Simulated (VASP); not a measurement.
F on one of the two inequivalent O sites in a 96-atom supercell of monoclinic ZrO₂ (space group P2_1/c); the other site was not run here. All values below come from PBE GGA, VASP's PBE PAW potentials (set 64) (plane waves; VASP). Run with PREC = Normal, LREAL = Auto, EDIFF = 1E-5, 400 eV cut-off, 1×1×1 Γ-centred mesh, Gaussian smearing of 0.050 eV, potentials Zr_sv O F.

The supercell is sampled at Γ alone, which is coarse: total energies, pressure and levels can be off, energies of defects by several tenths of an eV.

The cell is small, and no image-charge or alignment corrections are applied, so charged states are rough. Cells without a magnetic element ran without spin where the electron count is even or the host is a metal, so triplet states are missed.

```json
[
 {"charge q": "+1", "E(defect, q) − E(host) (eV)": "-4.826"},
 {"charge q": "0", "E(defect, q) − E(host) (eV)": "4.427"}
]
```

In the host supercell the valence-band maximum lies at 5.643 eV and the gap is 3.61 eV.

**Question.** With the elements' solids or diatomic molecules as reservoirs (μ(F) = -1.808 eV, μ(O) = -4.944 eV), what is the formation energy of the neutral defect?

**Answer.** E_f = 4.427 − (-1.808) + (-4.944) = 1.29 eV. (PBE overbinds O₂, which shifts this value.)

**Question.** Which of these charge states are stable as the Fermi level moves from the valence to the conduction band, and where are the transition levels above the valence-band maximum?

**Answer.** With E_f(q) = E(q) − E(host) + q(E_VBM + E_F) + const, the lowest state runs +1 over the whole gap, with the +1/0 crossing at the conduction-band edge to within the accuracy of these runs, so no level lies clearly inside the gap. Negative states are not part of this set.

Runs of the series that failed, ran out of time, didn't relax or are held back are left out.

The neutral defect ran spin-polarised with one unpaired electron; the +1 defect and the host ran without spin.
